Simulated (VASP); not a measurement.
All values below come from PBE GGA, VASP's PBE PAW potentials (set 64) (plane waves; VASP).

VASP input:

### POSCAR
```
ZrN
1
    0.0000000000     2.2509368225     2.2509368225
    2.2509368225     0.0000000000     2.2509368225
    2.2509368225     2.2509368225     0.0000000000
Zr N
1 1
Direct
  0.0000000000   0.0000000000   0.0000000000
  0.5000000000   0.5000000000   0.5000000000
```

### INCAR
```
SYSTEM = ZrN
PREC = Accurate
ENCUT = 520
EDIFF = 1E-7
NELM = 100
ALGO = Normal
LREAL = .FALSE.
LASPH = .TRUE.
ISMEAR = 1
SIGMA = 0.1
GGA = PE
LMAXMIX = 4
LWAVE = .FALSE.
LCHARG = .FALSE.
ISIF = 2
```

**KPOINTS**
```
Automatic mesh
0
Gamma
14 14 14
0 0 0
```

POTCAR, in this order: Zr_sv N (PBE.64 set). Program: vasp_std.

Output

OSZICAR:
```
       N       E                     dE             d eps       ncg     rms          rms(c)
DAV:   1     0.130778715537E+03    0.13078E+03   -0.96401E+03  2496   0.143E+03
DAV:   2    -0.166596874866E+02   -0.14744E+03   -0.13941E+03  2932   0.372E+02
DAV:   3    -0.234525293722E+02   -0.67928E+01   -0.66617E+01  3348   0.769E+01
DAV:   4    -0.237342227798E+02   -0.28169E+00   -0.28104E+00  3396   0.141E+01
DAV:   5    -0.237395338327E+02   -0.53111E-02   -0.53107E-02  3420   0.178E+00    0.249E+01
DAV:   6    -0.203527106933E+02    0.33868E+01   -0.16955E+01  2960   0.344E+01    0.105E+01
DAV:   7    -0.203052169785E+02    0.47494E-01   -0.10167E+00  3372   0.847E+00    0.725E+00
DAV:   8    -0.202934689761E+02    0.11748E-01   -0.16016E-01  2888   0.390E+00    0.106E+00
DAV:   9    -0.202880921435E+02    0.53768E-02   -0.40723E-02  3224   0.135E+00    0.402E-01
DAV:  10    -0.202880755983E+02    0.16545E-04   -0.31082E-03  2836   0.670E-01    0.212E-01
DAV:  11    -0.202880609141E+02    0.14684E-04   -0.20714E-04  2888   0.180E-01    0.369E-02
DAV:  12    -0.202880577137E+02    0.32003E-05   -0.45025E-06  3492   0.236E-02    0.777E-03
DAV:  13    -0.202880578257E+02   -0.11197E-06   -0.29549E-07  2492   0.653E-03    0.103E-03
DAV:  14    -0.202880577612E+02    0.64446E-07   -0.30795E-08  1640   0.210E-03
   1 F= -.20288058E+02 E0= -.20287740E+02  d E =-.952236E-03
```

File OUTCAR:
```
------------------------ aborting loop because EDIFF is reached ----------------------------------------
  FORCE on cell =-STRESS in cart. coord.  units (eV):
  Direction    XX          YY          ZZ          XY          YZ          ZX
  --------------------------------------------------------------------------------------
  Total        2.5271979      2.5271979      2.5271979      0.0000000      0.0000000      0.0000000
  in kB      177.5129034    177.5129034    177.5129034      0.0000000      0.0000000      0.0000000
  external PRESSURE =     177.5129034 kB  Pullay stress =       0.0000000 kB
  volume of cell :       22.81
      direct lattice vectors                 reciprocal lattice vectors
     0.000000000  2.250936822  2.250936822    -0.222129735  0.222129735  0.222129735
     2.250936822  0.000000000  2.250936822     0.222129735 -0.222129735  0.222129735
     2.250936822  2.250936822  0.000000000     0.222129735  0.222129735 -0.222129735
  FREE ENERGIE OF THE ION-ELECTRON SYSTEM (eV)
  ---------------------------------------------------
  free  energy   TOTEN  =       -20.2880577612 eV

  energy  without entropy=      -20.2871055248  energy(sigma->0) =      -20.28774035
```
(Selected blocks of OUTCAR.)

OUTCAR:
```
 val. band max:       12.7091269438   @ k =   0.5000   0.2143   0.0000

 cond. band min:      12.7181406468   @ k =   0.3571   0.1429   0.0714


 Fermi energy:        12.7141361171

 k-point     1 :       0.0000    0.0000    0.0000
  band No.  band energies     occupation
      1     -36.7584      2.00000
      2     -14.3165      2.00000
      3     -14.3165      2.00000
      4     -14.3165      2.00000
      5      -3.8108      2.00000
      6       9.9613      2.00000
      7       9.9613      2.00000
      8       9.9613      2.00000
      9      12.2658      2.00000
     10      12.2658      2.00000
     11      12.2658      2.00000
     12      14.3999     -0.00000

 k-point     2 :       0.0714    0.0000    0.0000
  band No.  band energies     occupation
      1     -36.7496      2.00000
      2     -14.3963      2.00000
      3     -14.3221      2.00000
      4     -14.3221      2.00000
      5      -3.6918      2.00000
      6       9.5078      2.00000
      7       9.6387      2.00000
      8       9.6387      2.00000
      9      12.4319      2.00049
     10      12.4333      2.00052
     11      12.4333      2.00052
     12      14.8095      0.00000

 k-point     3 :       0.1429    0.0000    0.0000
  band No.  band energies     occupation
      1     -36.7249      2.00000
      2     -14.6129      2.00000
      3     -14.3375      2.00000
      4     -14.3375      2.00000
      5      -3.3611      2.00000
      6       8.5265      2.00000
      7       8.9524      2.00000
      8       8.9524      2.00000
      9      12.7359      0.64056
     10      12.8578     -0.06074
     11      12.8578     -0.06074
     12      15.8159      0.00000

 k-point     4 :       0.2143    0.0000    0.0000
  band No.  band energies     occupation
      1     -36.6890      2.00000
      2     -14.9097      2.00000
      3     -14.3596      2.00000
      4     -14.3596      2.00000
      5      -2.8854      2.00000
      6       7.4261      2.00000
...
```

The compound is ZrN in the rock salt structure. This cell is one point of a volume scan, at 0.94 of the reference volume. The electron count is odd and the run is not spin-polarised, which forces a metal.
